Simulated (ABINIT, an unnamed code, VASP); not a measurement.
## Be3Fe (P1, 4 atoms in the cell) computed with different codes at matched settings

Self-consistent single point, at a second geometry (lattice scaled by 0.98). First geometry:

```xyz
4
Lattice="3.2390 0.0000 0.0000 0.0000 3.2390 0.0000 0.0000 0.0000 3.2390" Properties=species:S:1:pos:R:3 pbc="T T T"
Be     0.0205     1.6179     1.6175
Be     1.5949     0.0213     1.6294
Be     1.6046     1.6219    -0.0210
Fe     0.0190    -0.0221     0.0131
```
Moments meant for the start (each program seeds them in its own way; μB, in the order of the atoms Be Be Be Fe): 0.0 0.0 0.0 4.0.

Shared settings, as the unnamed code writes them: kpoints.mp_grid.grid = 6 6 6; scf.occupations.method = gaussian; scf.occupations.width = 0.2 eV. Potentials and cutoffs stand in the table.

```json
[
 {"code": "VASP", "model": "PBEsol, VASP's PBE PAW potentials (set 64)", "ΔF from the first geometry (meV/atom)": "7.1", "pressure (GPa)": "7.46", "largest force (eV/Å)": "0.673", "size of the net moment (μB/atom)": "0.37", "cutoff": "300 eV"},
 {"code": "ABINIT", "model": "PBEsol, PAW (JTH v2.0 PBE PAW, files made for PBE)", "ΔF from the first geometry (meV/atom)": "5.5", "pressure (GPa)": "6.35", "largest force (eV/Å)": "0.672", "size of the net moment (μB/atom)": "0.37", "cutoff": "30 Ha"},
 {"code": "unnamed code", "model": "PBEsol, PAW files made with PBE", "ΔF from the first geometry (meV/atom)": "5.9", "pressure (GPa)": "7.01", "largest force (eV/Å)": "0.668", "size of the net moment (μB/atom)": "0.37", "cutoff": "default"}
]
```

For ABINIT (by 0.5 GPa) the energy change implies a higher mean pressure, against the two pressures, than for the other programs: a sign of finite-basis (Pulay) stress.

Size of the force on each atom (eV/Å): Sizes of forces hide their directions.

| code | Be1 | Be2 | Be3 | Fe4 |
|---|---|---|---|---|
| VASP | 0.240 | 0.481 | 0.401 | 0.673 |
| ABINIT | 0.237 | 0.478 | 0.398 | 0.672 |
| unnamed code | 0.236 | 0.476 | 0.396 | 0.668 |

On the unnamed code's run: with one magnetic atom in the cell only a parallel order is possible.

The spread over the programs that give each value: ΔF from the first geometry within 1.6 meV/atom; pressure within 1.11 GPa; largest force within 0.005 eV/Å; size of the net moment within 0.00 μB/atom.

The unnamed code's pressure is given at a fixed set of plane waves, as the other plane-wave codes print theirs; with its correction for the finite basis it is 7.08 GPa.

VASP's run is marked for a possible Pulay error in its stress at this cutoff; no cutoff test was made.

The starting cell comes from a database of computed structures (which also holds hypothetical and non-ambient phases and stackings), without a prior relaxation at this level. Its atoms were displaced at random from the sites of space group no. 221. For this run, on top of that: lattice scaled by 0.98.

Left out of this page: Quantum ESPRESSO, GPAW and SIESTA (not drawn, or without a comparable value).

Keys are those of the unnamed code.
